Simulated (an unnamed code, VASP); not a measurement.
# SnSe (SnSe monolayer): VASP beside the unnamed code, part 2 of 2

One calculation is typed for both programs; each brings its own data sets and cutoff. How far apart do they land?

VASP 6.6.1 and the unnamed code.

So far: The starting structure; VASP: band structure, PBE with D3(BJ), spin-orbit coupling.

### Step 3. The unnamed code: band structure, PBE with D3(BJ), spin-orbit coupling

Level of this step: the unnamed code beside VASP: Kohn-Sham DFT, plane waves, PBE with D3(BJ), spin-orbit coupling (unnamed code).

The unnamed code runs on its fully relativistic PAW (standard-fr) files.

The same cell, functional, mesh and smearing now go to the unnamed code, which takes its cutoff from its data sets.

Input file input.yaml:

```yaml
crystal:
  lattice:
    - [4.489972493, 0.0, 0.0]
    - [0.0, 4.2689688995, 0.0]
    - [0.0, 0.0, 22.0]
  atoms:
    - { symbol: Sn, position: [0.0963822206, 0.0, 0.5652329923] }
    - { symbol: Sn, position: [0.5963822206, 0.5, 0.4347670077] }
    - { symbol: Se, position: [0.5236177794, 0.5, 0.5577094421] }
    - { symbol: Se, position: [0.0236177794, 0.0, 0.4422905579] }
hamiltonian:
  xc: pbe
  pseudopotentials: { kind: paw_fr }
  dispersion: d3bj
magnetization:
  noncollinear: true
  spin_orbit: true
kpoints:
  mp_grid: { grid: [7, 7, 1] }
  band_path:
    path:
      - [0.0, 0.0, 0.0]
      - [-0.07692, 0.0, 0.0]
      - [-0.15385, 0.0, 0.0]
      - [-0.26923, 0.0, 0.0]
      - [-0.34615, 0.0, 0.0]
      - [-0.38462, 0.0, 0.0]
      - [-0.42308, 0.0, 0.0]
      - [-0.5, 0.0, 0.0]
      - [-0.5, -0.07692, 0.0]
      - [-0.5, -0.19231, 0.0]
      - [-0.5, -0.26923, 0.0]
      - [-0.5, -0.34615, 0.0]
      - [-0.5, -0.46154, 0.0]
      - [-0.5, -0.5, 0.0]
      - [-0.42308, -0.5, 0.0]
      - [-0.30769, -0.5, 0.0]
      - [-0.23077, -0.5, 0.0]
      - [-0.11538, -0.5, 0.0]
      - [-0.03846, -0.5, 0.0]
      - [0.0, -0.5, 0.0]
      - [0.0, -0.42308, 0.0]
      - [0.0, -0.38462, 0.0]
      - [0.0, -0.30769, 0.0]
      - [0.0, -0.23077, 0.0]
      - [0.0, -0.11538, 0.0]
      - [0.0, -0.03846, 0.0]
      - [-0.03846, -0.03846, 0.0]
      - [-0.11538, -0.11538, 0.0]
      - [-0.19231, -0.19231, 0.0]
      - [-0.30769, -0.30769, 0.0]
      - [-0.38462, -0.38462, 0.0]
      - [-0.5, -0.5, 0.0]
    npoints: 1
scf:
  occupations: { method: gaussian, width: 0.03 }
  n_extra_bands: 16
efield:
  axis: 3
  dipole_correction: true
  ramp_width: 0.04
output:
  forces: true
  eigenvalues: true
  write_density: true
  write_potential: true
  elf: true
  volumetric_format: npy
```

Launch:

```bash
$ dft run input.yaml --threads 4 --pin off --max-ram 9216MiB --backend cpu --events-out ev --progress --plain --runs-dir out
```

Numbers of over 12 decimals in the logs are rounded to 6 here.

Output:

```text
scf.n_extra_bands = 16 over 60 filled bands (N_el = 60.0): the run solves 76 bands
Engine: dft, aarch64-unknown-linux-gnu
Pseudopotentials: kind: paw_fr
Pseudopotential: Sn, paw_fr, valence charge 14, recommended cutoff 420 eV (normal), Sn.paw#standard-fr
Pseudopotential: Se, paw_fr, valence charge 16, recommended cutoff 420 eV (normal), Se.paw#standard-fr
Functional definition: PBE
  parameter kappa = 0.804
  parameter beta = 0.066725
  exchange = pbe_x(kappa = kappa, mu = beta*pi^2/3)
  correlation = pbe_c(beta = beta)
non-collinear run that drives no moment, with spin-orbit: no starting moment large enough to seed its density (crystal.atoms[].spin), no starting occupations that ask for one, no magnetisation constraint and no magnetic field, so the semilocal B_xc is pinned to zero
Crystal: 4 atoms, lattice volume = 421.686 Å³
Basis set: ecut = 420 eV, 8281 PW (Γ), exchange–correlation on 64×60×300 points (8 copies of the dense FFT grid, shifted against one another)
Bands: 76, of which v1, the nominal top of the filled ones, is band 60 counted from 1 (59 counted from 0)
Symmetry: 2 space group operations + 2 with time reversal
k-points: 16 of 49 (time reversal used)
Projection manifold: j_resolved (fully-relativistic pseudo-atomic orbitals)
Non-local potential: Sn, projectors of the file, l = 0: 2, l = 1: 4, l = 2: 4, l = 3: 4
Non-local potential: Se, projectors of the file, l = 0: 2, l = 1: 4, l = 2: 6, l = 3: 2
PAW form: soft (Blöchl's): semilocal exchange-correlation on the pseudo side does not see the compensation charge
PAW one-centre angular grid: Sn, 590 points (default); XC on 64 Gauss nodes
PAW one-centre angular grid: Se, 590 points (default); XC on 96 Gauss nodes
Initial density: superposition of atomic densities (neutral atoms: chi_scale 0, normalization atom)
Initial wavefunctions: pseudopotential atomic-orbital guess
Functional: x = pbe(κ = 0.804, μ = 0.219515), c = pbe(β = 0.066725)
SCF iter   1: F=—  HF=-22994.225444 eV  |F-HF|=—  |Δ(HF+E_count)|=         —  Δρ=1.45e-2  dr2=1.95e0  dr2_m=0.00e0 (ungated)  ethr=3.10e-3  |M|=0.00e0 ∫|m|=0.00e0 μB  |m|>n=0.0e0 m-floor=0.0e0 τ_xc=0.0e0  β_m=0.30  p=0.000 e·Å  D=3.81e-14 V/Å  ΔV_dip=-0.00 eV  dr2_dipole=3.63e-7  V_vac-E_F(+/−)=5.11/5.11 eV  ⟨swp⟩=9.2  Hψ=6396  notcnv=0  defer=45
efield: sawtooth ramp at fractional position 0.9800 (placed from the atoms, in the widest stretch of the axis that holds none; the zero of the levels goes with the place), width 0.0400; the density the first Hamiltonian is built on has a dipole p = 0.000 e·Å; the dipole correction subtracts the counter field D = 3.81e-14 V/Å, which shifts the + side's vacuum level by -0.00 eV against the − side's; the planar-averaged density in the ramp window peaks in size at 4.5e-7 e/Å³
preconditioner: auto → Resta (q_TF=auto, 1.971 Å⁻¹)  ε∞=1.8  [insulator: Δε(μ)=1.366 eV  Ē_g=9.235 eV  σ=0.030 eV  W_gap=1.00  n_scr=48 (ndim 8)  ℏωp=8.1 eV  f_vac=0.679  D(μ)=0.00/eV (n_scr^D=0)  ε∞_Penn≈1.8  vacuum switching on, ρ_ref=6.2e-3 e/Å³]
spin=Noncollinear: Resta preconditioning applied to the charge; magnetization (m_x, m_y, m_z) channels mix plain (no charge-response kernel on spin).
SCF iter   2: F=—  HF=-22993.769857 eV  |F-HF|=—  |Δ(HF+E_count)|=   4.56e-1  Δρ=7.70e-3  dr2=4.07e-1  dr2_m=0.00e0 (ungated)  ethr=3.10e-3  |M|=0.00e0 ∫|m|=0.00e0 μB  |m|>n=0.0e0 m-floor=0.0e0 τ_xc=0.0e0  β_m=0.41  p=-0.000 e·Å  D=-9.72e-5 V/Å  ΔV_dip=0.00 eV  dr2_dipole=8.40e-7  V_vac-E_F(+/−)=4.65/4.65 eV  ⟨swp⟩=2.0  Hψ=1552  notcnv=0  defer=162
SCF iter   3: F=—  HF=-22993.694078 eV  |F-HF|=—  |Δ(HF+E_count)|=   7.58e-2  Δρ=3.35e-3  dr2=3.83e-2  dr2_m=0.00e0 (ungated)  ethr=6.78e-4  |M|=0.00e0 ∫|m|=0.00e0 μB  |m|>n=0.0e0 m-floor=0.0e0 τ_xc=0.0e0  β_m=0.60  p=0.001 e·Å  D=2.68e-4 V/Å  ΔV_dip=-0.01 eV  dr2_dipole=6.95e-6  V_vac-E_F(+/−)=4.24/4.25 eV  ⟨swp⟩=2.2  Hψ=1402  notcnv=0  defer=162
SCF iter   4: F=—  HF=-22993.698035 eV  |F-HF|=—  |Δ(HF+E_count)|=   3.96e-3  Δρ=6.68e-4  dr2=3.27e-3  dr2_m=0.00e0 (ungated)  ethr=6.38e-5  |M|=0.00e0 ∫|m|=0.00e0 μB  |m|>n=0.0e0 m-floor=0.0e0 τ_xc=0.0e0  β_m=0.61  p=-0.003 e·Å  D=-1.49e-3 V/Å  ΔV_dip=0.03 eV  dr2_dipole=2.25e-4  V_vac-E_F(+/−)=4.03/3.99 eV  ⟨swp⟩=2.5  Hψ=1764  notcnv=0  defer=164
SCF iter   5: F=—  HF=-22993.698820 eV  |F-HF|=—  |Δ(HF+E_count)|=   7.85e-4  Δρ=3.19e-4  dr2=4.11e-3  dr2_m=0.00e0 (ungated)  ethr=5.45e-6  |M|=0.00e0 ∫|m|=0.00e0 μB  |m|>n=0.0e0 m-floor=0.0e0 τ_xc=0.0e0  β_m=0.61  p=0.008 e·Å  D=3.34e-3 V/Å  ΔV_dip=-0.07 eV  dr2_dipole=1.15e-3  V_vac-E_F(+/−)=3.94/4.01 eV  ⟨swp⟩=2.4  Hψ=1701  notcnv=0  defer=164
SCF iter   6: F=—  HF=-22993.698369 eV  |F-HF|=—  |Δ(HF+E_count)|=   4.51e-4  Δρ=1.43e-4  dr2=4.33e-4  dr2_m=0.00e0 (ungated)  ethr=5.45e-6  |M|=0.00e0 ∫|m|=0.00e0 μB  |m|>n=0.0e0 m-floor=0.0e0 τ_xc=0.0e0  β_m=0.56  p=-0.002 e·Å  D=-1.03e-3 V/Å  ΔV_dip=0.02 eV  dr2_dipole=1.09e-4  V_vac-E_F(+/−)=3.98/3.96 eV  ⟨swp⟩=2.1  Hψ=1320  notcnv=0  defer=164
SCF iter   7: F=—  HF=-22993.698344 eV  |F-HF|=—  |Δ(HF+E_count)|=   2.49e-5  Δρ=5.22e-5  dr2=1.55e-5  dr2_m=0.00e0 (ungated)  ethr=7.22e-7  |M|=0.00e0 ∫|m|=0.00e0 μB  |m|>n=0.0e0 m-floor=0.0e0 τ_xc=0.0e0  β_m=0.64  p=-0.000 e·Å  D=-1.11e-4 V/Å  ΔV_dip=0.00 eV  dr2_dipole=1.15e-6  V_vac-E_F(+/−)=3.96/3.96 eV  ⟨swp⟩=2.0  Hψ=1200  notcnv=0  defer=164
SCF iter   8: F=—  HF=-22993.698334 eV  |F-HF|=—  |Δ(HF+E_count)|=   1.00e-5  Δρ=1.39e-5  dr2=7.75e-7  dr2_m=0.00e0 (ungated)  ethr=2.58e-8  |M|=0.00e0 ∫|m|=0.00e0 μB  |m|>n=0.0e0 m-floor=0.0e0 τ_xc=0.0e0  β_m=0.66  p=-0.000 e·Å  D=-9.98e-6 V/Å  ΔV_dip=0.00 eV  dr2_dipole=2.49e-8  V_vac-E_F(+/−)=3.96/3.96 eV  ⟨swp⟩=2.4  Hψ=1668  notcnv=0  defer=164
SCF iter   9: F=-22993.698335 eV  HF=-22993.698335 eV  |F-HF|=5.18e-8  |Δ(HF+E_count)|=   1.07e-6  Δρ=2.74e-6  dr2=2.96e-8  dr2_m=0.00e0 (ungated)  ethr=1.67e-10  |M|=0.00e0 ∫|m|=0.00e0 μB  |m|>n=0.0e0 m-floor=0.0e0 τ_xc=0.0e0  p=-0.000 e·Å  D=-4.21e-7 V/Å  ΔV_dip=0.00 eV  dr2_dipole=1.25e-11  V_vac-E_F(+/−)=3.96/3.96 eV  ⟨swp⟩=22.4  Hψ=11965  notcnv=0
SCF 1 converged in 9 iterations: F = -22993.698335 eV  dr2 = 2.96e-8
  greatest PAW one-centre occupation: 0.999 electrons in one spin orbital (limit 2), on the Se atom at site 2 (counted from 0), in its partial waves of l = 2
NSCF: frozen V_eff on 32 k-points
efield: sawtooth ramp at fractional position 0.9800 (kept from the solve that this one continues, or follows in the run), width 0.0400; the density the first Hamiltonian is built on has a dipole p = -0.000 e·Å; the dipole correction subtracts the counter field D = -4.21e-7 V/Å, which shifts the + side's vacuum level by +0.00 eV against the − side's; the planar-averaged density in the ramp window peaks in size at 5.6e-7 e/Å³
SCF converged after 9 iterations
Magnetization: |M| = 0.0000 μB,  M = (+0.0000, +0.0000, +0.0000) μB
Absolute magnetization: 0.0000 μB (∫|m|)
  site 0: m = (+0.0000, +0.0000, +0.0000) μB, |m| = 0.0000 μB  (R = 1.12 Å)
  site 1: m = (+0.0000, +0.0000, +0.0000) μB, |m| = 0.0000 μB  (R = 1.12 Å)
  site 2: m = (+0.0000, +0.0000, +0.0000) μB, |m| = 0.0000 μB  (R = 1.12 Å)
  site 3: m = (+0.0000, +0.0000, +0.0000) μB, |m| = 0.0000 μB  (R = 1.12 Å)
Free energy (F): -22993.698335 eV
Harris-Foulkes:  -22993.698335 eV  (|F-HF|=5.18e-8)
Internal energy: -22993.698335 eV  (E = F + TS)
E sigma→0 (E₀):  -22993.698335 eV
Fermi energy:    -0.586098 eV
Dipole field:    D = 0.000003 V/Å  (p = 0.000007 e·Å, saw-weighted, corrected)
Work function:   Φ+ = 3.9579 eV   Φ− = 3.9580 eV
Levels:          The Fermi level and band energies are counted from a zero that moves with the ramp; work functions are not
--- Per-component energies (eV) ---
  E_band       = -1530.772459
  E_kinetic    = 606.097450
  E_local      = -44272.233551  (includes V_loc(G=0)·N_el)
  E_nonlocal   = -1256.300069
  E_hartree    = 22021.308474
  E_xc         = -974.236676
  E_vxc        = -387.836221  (∫ρ·V_xc dr)
  E_paw        = -12094.255356  (= ΣΔE_a)
  E_vpaw       = -263.111306  (= ΣTr[D̂ρ^β])
  E_aug_tail   = -0.001176  (compensation charges beyond the density's cutoff)
  E_efield     = 0.000000  (sawtooth field / dipole correction)
  E_vefield    = 0.000000  (∫n·V_field dr)
  E_ewald      = 12976.870169
  E_disp       = -0.947601  (pairwise vdW)
  E_smearing   = -0.000000  (= −TS)
  E_closure    = -0.000000  (closes the sum)
  Σ components = -22993.698335   (vs F -22993.698335, Δ=0.00e0)
--- Forces (eV/Å), atoms counted from 1 ---
  atom   1  Sn     0.02789189     0.00000000    -0.01129924
  atom   2  Sn     0.02791147     0.00000000     0.01132468
  atom   3  Se    -0.02789211     0.00000000    -0.00713825
  atom   4  Se    -0.02791025     0.00000000     0.00710801
  max |Σ_I F_I| component: 4.80e-6 eV/Å
--- Band table (eV; the first three rows and the last of 16) ---
  k-point 0: bands = [... 56 lower, -2.6090, -2.6090, -1.4091, -1.4091, 0.3887, 0.3887, 2.0909, 2.0909, ... 12 higher]
  k-point 1: bands = [... 56 lower, -2.4811, -2.2638, -1.5074, -1.4936, 0.4888, 0.4923, 1.8196, 2.0083, ... 12 higher]
  k-point 2: bands = [... 56 lower, -1.9547, -1.8205, -1.6729, -1.6684, 0.5526, 0.5775, 0.9238, 0.9300, ... 12 higher]
  k-point 15: bands = [... 56 lower, -2.7496, -2.7398, -2.5418, -2.5334, 1.8680, 1.8982, 2.1970, 2.2159, ... 12 higher]
```

Run time: 1.8 min. Hardware: 4 threads of Arm Neoverse V1, shared host; peak memory 2.7 GiB; 7 min of CPU time.

### Step 4. Side by side

Known differences besides the potentials themselves: spin-orbit coupling enters by fully relativistic files in the unnamed code and inside the spheres in VASP; the data sets hold 60 valence electrons in the unnamed code (fully relativistic PAW (standard-fr) files) and 20 in VASP; the cutoff is 420 eV in the unnamed code and 350 eV in VASP (PREC = Normal). Total energies have different zeros and are not compared.

Compared:

```
                     quantity  unnamed  VASP  difference
gap over the path points (eV)   1.055  1.057      -0.002
```

Levels at points of the path, from each program's valence-band top (eV; 8 filled, then empty):

```
k (reciprocal lattice)                                                                        unnamed                                                                           VASP
     0.000 0.000 0.000  -2.76 -2.76 -1.80 -1.80 -1.51 -1.51 -0.31 -0.31 1.49 1.49 3.19 3.19 3.55 3.55  -2.77 -2.77 -1.80 -1.80 -1.51 -1.51 -0.30 -0.30 1.49 1.49 3.17 3.17 3.54 3.54
    -0.077 0.000 0.000  -2.71 -2.71 -1.74 -1.74 -1.43 -1.43 -0.35 -0.35 1.52 1.52 3.23 3.23 3.33 3.33  -2.72 -2.72 -1.74 -1.74 -1.43 -1.43 -0.34 -0.34 1.52 1.52 3.22 3.22 3.33 3.33
    -0.154 0.000 0.000  -2.55 -2.55 -1.63 -1.63 -1.16 -1.16 -0.46 -0.46 1.62 1.62 2.83 2.83 3.29 3.29  -2.56 -2.56 -1.63 -1.63 -1.16 -1.16 -0.46 -0.46 1.61 1.61 2.82 2.82 3.28 3.28
    -0.269 0.000 0.000  -2.15 -2.15 -1.49 -1.49 -0.78 -0.78 -0.48 -0.48 1.75 1.75 2.06 2.06 2.85 2.85  -2.16 -2.16 -1.50 -1.50 -0.78 -0.78 -0.48 -0.48 1.75 1.75 2.05 2.05 2.84 2.84
    -0.346 0.000 0.000  -1.95 -1.95 -1.45 -1.45 -0.87 -0.87 -0.11 -0.11 1.31 1.31 2.22 2.22 2.52 2.52  -1.97 -1.97 -1.46 -1.46 -0.86 -0.86 -0.11 -0.11 1.31 1.31 2.22 2.22 2.53 2.53
    -0.385 0.000 0.000    -1.93 -1.93 -1.46 -1.46 -0.82 -0.82 0.00 0.00 1.16 1.16 2.25 2.25 2.33 2.33    -1.94 -1.94 -1.47 -1.47 -0.82 -0.82 0.00 0.00 1.16 1.16 2.25 2.25 2.33 2.33
    -0.423 0.000 0.000  -1.90 -1.90 -1.50 -1.50 -0.70 -0.70 -0.02 -0.02 1.15 1.15 2.00 2.00 2.33 2.33  -1.91 -1.91 -1.51 -1.51 -0.70 -0.70 -0.02 -0.02 1.16 1.16 2.00 2.00 2.33 2.33
    -0.500 0.000 0.000  -1.67 -1.67 -1.67 -1.67 -0.34 -0.34 -0.34 -0.34 1.49 1.49 1.49 1.49 2.47 2.47  -1.69 -1.69 -1.69 -1.69 -0.34 -0.34 -0.34 -0.34 1.50 1.50 1.50 1.50 2.47 2.47
   -0.500 -0.077 0.000  -2.02 -2.02 -1.90 -1.90 -0.33 -0.33 -0.26 -0.26 1.39 1.39 1.51 1.51 2.71 2.71  -2.03 -2.03 -1.91 -1.91 -0.32 -0.32 -0.25 -0.25 1.39 1.39 1.50 1.50 2.71 2.71
   -0.500 -0.192 0.000  -2.22 -2.22 -2.08 -2.08 -0.95 -0.95 -0.83 -0.83 2.08 2.08 2.26 2.26 3.22 3.22  -2.23 -2.23 -2.09 -2.09 -0.94 -0.94 -0.82 -0.82 2.08 2.08 2.25 2.25 3.21 3.21
```

At this near-relaxed geometry the largest component of a force difference is 16 meV/Å. Among the levels compared at these points, filled levels agree within 14 meV and empty ones within 18 meV.

### Step 5. Summary of results

* difference in gap over the path points (band structure, PBE with D3(BJ), spin-orbit coupling): -0.0025 eV
* r.m.s. force difference (band structure, PBE with D3(BJ), spin-orbit coupling): 10 meV/Å

**Reading.** The r.m.s. force difference is 10 meV/Å (band structure, PBE with D3(BJ), spin-orbit coupling), within the 12 meV/Å picked in this series as the mark of a large difference. 2 further runs of this series are not shown here. How closely two codes agree says nothing of how well the functional describes the real material.

[Lines on the potential files, build, host, timing and source positions are cut from VASP's logs without a mark.]

[Logs are printed without paths, hosts, clocks, repeated set-up lines and the standing remarks that a program may print on its own settings, such as how far it seeks lower states.]

[Hosts, paths, dates, database ids (printed as entryN), source tags and the programs' standing remarks are cut or masked in the printed files.]
